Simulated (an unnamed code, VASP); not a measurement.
## Cross-check of SnTe between VASP and the unnamed code

Aim: how closely do two programs agree when they are given the same cell, functional and k mesh? The cell is taken from a series of runs on this material, whose earlier steps may have relaxed, scaled, displaced or heated it; both programs get it as it stands.

Calculated with the unnamed code; plane waves, with VASP 6.6.1 beside it; PBE0.

## 1. The structure

The cell holds 4 atoms: 2 Sn and 2 Te. Its edges and angles: a = 4.559 Å, b = 4.562 Å, c = 29.500 Å, α = 90.0°, β = 90.0°, γ = 90.0°. Vacuum lies along c.

## 2. VASP: single point, PBE0

With cell and atoms fixed, the geometry can't cause a difference; cores, projectors, grids and the points listed under the comparison can.

Lines of VASP's logs that name or quote its potential files are left out.

The run reads the wave functions of an earlier VASP run, which isn't shown here.

INCAR reads:

```
SYSTEM = SnTe
PREC = Accurate
ENCUT = 400
EDIFF = 1E-06
NELM = 100
ISMEAR = 0
SIGMA = 0.01
LREAL = .FALSE.
ALGO = Normal
LHFCALC = .TRUE.
AEXX = 0.25
GGA = PE
LASPH = .TRUE.
NBANDS = 26
PRECFOCK = Fast
LORBIT = 11
LWAVE = .FALSE.
LCHARG = .FALSE.
KPAR = 2
NCORE = 4
ISIF = 2
LDIPOL = .TRUE.
IDIPOL = 3
DIPOL = 0.5 0.5 0.5
LVHAR = .TRUE.
```

POSCAR reads:

```
SnTe
1.0
    4.5594486497      0.0000000000      0.0000000000
    0.0000000000      4.5616783254      0.0000000000
    0.0000000000      0.0000000000     29.5000000000
Sn Te
2 2
Direct
    0.0553144511      0.0000000000      0.5452180727
    0.5553144511      0.5000000000      0.4547819273
    0.5446855489      0.5000000000      0.5535172982
    0.0446855489      0.0000000000      0.4464827018
```

KPOINTS reads:

```
Automatic mesh
0
Gamma
4 4 1
0 0 0
```

Potentials, in the order of the species: Sn_d and Te (PBE family, release 64).

On the command line:

```
> mpirun -np 8 vasp_std
```

Numbers of over 12 decimals in the logs are rounded to 6 here.

Log:

```text
[banner, memory and clock lines left out]
running    8 mpi-ranks, on    1 nodes
 distrk:  each k-point on    4 cores,    2 groups
 distr:  one band on    4 cores,    1 groups

 POSCAR found type information on POSCAR SnTe
 POSCAR found :  2 types and       4 ions
 LDA part: xc-table for (Slater+PW92), standard interpolation
 found WAVECAR, reading the header
 POSCAR, INCAR and KPOINTS ok, starting setup
 FFT: planning ... GRIDC
 FFT: planning ... GRID_SOFT
 FFT: planning ... GRID
 reading WAVECAR
 the WAVECAR file was read successfully
 initial charge from wavefunction
 entering main loop
       N       E                     dE             d eps       ncg     rms          rms(c)
DAV:   1    -0.197918894008E+02   -0.19792E+02   -0.23492E+00   480   0.988E+00    0.139E+01
DAV:   2    -0.198189033369E+02   -0.27014E-01   -0.10730E-01   666   0.185E+00    0.957E+00
DAV:   3    -0.198162416190E+02    0.26617E-02   -0.47909E-03   700   0.393E-01    0.587E+00
DAV:   4    -0.198154603247E+02    0.78129E-03   -0.24868E-03   548   0.240E-01    0.356E+00
DAV:   5    -0.198154540924E+02    0.62323E-05   -0.76141E-04   602   0.139E-01    0.216E+00
DAV:   6    -0.198154279186E+02    0.26174E-04   -0.79205E-05   570   0.644E-02    0.130E+00
DAV:   7    -0.198154122931E+02    0.15625E-04   -0.26008E-05   486   0.334E-02    0.786E-01
DAV:   8    -0.198154117193E+02    0.57380E-06   -0.12290E-05   476   0.171E-02    0.475E-01
DAV:   9    -0.198154139101E+02   -0.21907E-05   -0.29954E-06   432   0.917E-03    0.287E-01
DAV:  10    -0.198154156725E+02   -0.17624E-05   -0.60558E-07   340   0.569E-03    0.173E-01
DAV:  11    -0.198154169066E+02   -0.12341E-05   -0.31527E-07   304   0.398E-03    0.105E-01
DAV:  12    -0.198154177562E+02   -0.84962E-06   -0.15663E-07   314   0.306E-03
   1 F= -.19815418E+02 E0= -.19815418E+02  d E =-.189343E-19
```

Parts of OUTCAR (step 2):

```text
ion  position               nearest neighbor table
   1  0.055  0.000  0.545-   4 2.91   3 3.20   3 3.20   3 3.27   3 3.27
   2  0.555  0.500  0.455-   3 2.91   4 3.20   4 3.20   4 3.27   4 3.27
   3  0.545  0.500  0.554-   2 2.91   1 3.20   1 3.20   1 3.27   1 3.27
   4  0.045  0.000  0.446-   1 2.91   2 3.20   2 3.20   2 3.27   2 3.27

  LATTYP: Found a simple orthorhombic cell.
 ALAT       =     4.5594486497
 B/A-ratio  =     1.0004890231
 C/A-ratio  =     6.4700805440

 Subroutine GETGRP returns: Found  4 space group operations
 (whereof  2 operations were pure point group operations)

The static configuration has the point symmetry C_1h.
 The point group associated with its full space group is C_2v.

 Found      9 irreducible k-points:

   k-points           NKPTS =      9   k-points in BZ     NKDIM =     16   number of bands    NBANDS=     26

   dimension x,y,z NGX =    30 NGY =   30 NGZ =  192
   dimension x,y,z NGXF=    60 NGYF=   60 NGZF=  384

   ENCUT  =  400.0 eV  29.40 Ry    5.42 a.u.   7.44  7.44 48.11*2*pi/ulx,y,z

   NELECT =      40.0000    total number of electrons

 k-points in reciprocal lattice and weights: Automatic mesh
   0.00000000  0.00000000  0.00000000       0.062
   0.25000000  0.00000000  0.00000000       0.125
   0.50000000  0.00000000  0.00000000       0.062
   0.00000000  0.25000000  0.00000000       0.125
   0.25000000  0.25000000  0.00000000       0.250
   0.50000000  0.25000000  0.00000000       0.125
   0.00000000  0.50000000  0.00000000       0.062
   0.25000000  0.50000000  0.00000000       0.125
   0.50000000  0.50000000  0.00000000       0.062

  exchange ACFDT corr.  =         0.00000000  see jH, gK, PRB 81, 115126

 dipolmoment           0.000000      0.000000     -0.000000 electrons x Angstroem

 average (electrostatic) potential at core
       1-102.8000       2-102.8000       3 -91.9637       4 -91.9637

 E-fermi :  -2.8359

 k-point     1 :       0.0000    0.0000    0.0000
  band No.  band energies     occupation
    ...
     16      -5.9789      2.00000
     17      -5.9669      2.00000
     18      -4.6921      2.00000
     19      -4.6783      2.00000
     20      -3.7849      2.00000
     21      -0.0350      0.00000
     22       1.4478      0.00000
     23       1.9714      0.00000
     24       2.3435      0.00000
     25       2.3471      0.00000
    ...

 k-point     2 :       0.2500    0.0000    0.0000
  band No.  band energies     occupation
    ...
     16      -5.4531      2.00000
     17      -5.1107      2.00000
     18      -4.2848      2.00000
     19      -3.9550      2.00000
     20      -3.2809      2.00000
     21      -0.0884      0.00000
     22       0.3576      0.00000
     23       0.4675      0.00000
     24       1.5098      0.00000
     25       1.6559      0.00000
    ...

 k-point     3 :       0.5000    0.0000    0.0000
  band No.  band energies     occupation
    ...
     16      -5.4112      2.00000
     17      -4.2577      2.00000
     18      -4.2577      2.00000
     19      -2.9006      2.00000
     20      -2.9006      2.00000
     21      -0.4798      0.00000
     22      -0.4798      0.00000
     23      -0.4543      0.00000
     24      -0.4543      0.00000
     25       0.7103      0.00000
    ...

  Total       -0.8141205     -0.8598780     -1.2992917      0.0000000      0.0000000      0.0000000
  in kB       -2.1258874     -2.2453725     -3.3927998      0.0000000      0.0000000      0.0000000
  external PRESSURE =      -2.5880199 kB  Pullay stress =       0.0000000 kB

  energy-cutoff  :      400.00
  volume of cell :      613.56
      direct lattice vectors                 reciprocal lattice vectors
     4.559448650  0.000000000  0.000000000     0.219324764  0.000000000  0.000000000
     0.000000000  4.561678325  0.000000000     0.000000000  0.219217562  0.000000000
     0.000000000  0.000000000 29.500000000     0.000000000  0.000000000  0.033898305

 POSITION                                       TOTAL-FORCE (eV/Angst)
 -----------------------------------------------------------------------------------
      0.25220      0.00000     16.08393         0.039728      0.000000     -0.176483
      2.53193      2.28084     13.41607         0.039728      0.000000      0.176483
      2.48347      2.28084     16.32876        -0.039728      0.000000     -0.240573
      0.20374      0.00000     13.17124        -0.039728      0.000000      0.240573
 -----------------------------------------------------------------------------------
    total drift:                               -0.003199      0.000000      0.000010

  FREE ENERGIE OF THE ION-ELECTRON SYSTEM (eV)
  ---------------------------------------------------
  free  energy   TOTEN  =       -19.8154177562 eV

  energy  without entropy=      -19.8154177562  energy(sigma->0) =      -19.81541776

 vacuum level on the upper side and lower side of the slab         2.183         2.183

 total charge
# of ion       s       p       d       tot
------------------------------------------
    1        1.407   0.706   9.980  12.093
    2        1.407   0.706   9.980  12.093
    3        1.341   2.114   0.022   3.478
    4        1.341   2.114   0.022   3.478
--------------------------------------------------
tot          5.496   5.641  20.004  31.141

[... 3 further parts left out ...]
```

The k-mesh is coarse for unscreened exact exchange, which converges slowly with it.

(Continued in part 2 of 2.)

[Lines on the potential files, build, host, timing and source positions are cut from VASP's logs without a mark.]

[Logs are printed without paths, hosts, clocks, repeated set-up lines and the standing remarks that a program may print on its own settings, such as how far it seeks lower states.]

[Hosts, paths, dates, database ids (printed as entryN), source tags and the programs' standing remarks are cut or masked in the printed files.]

[VASP runs that did not converge can be left out without a line of their own.]
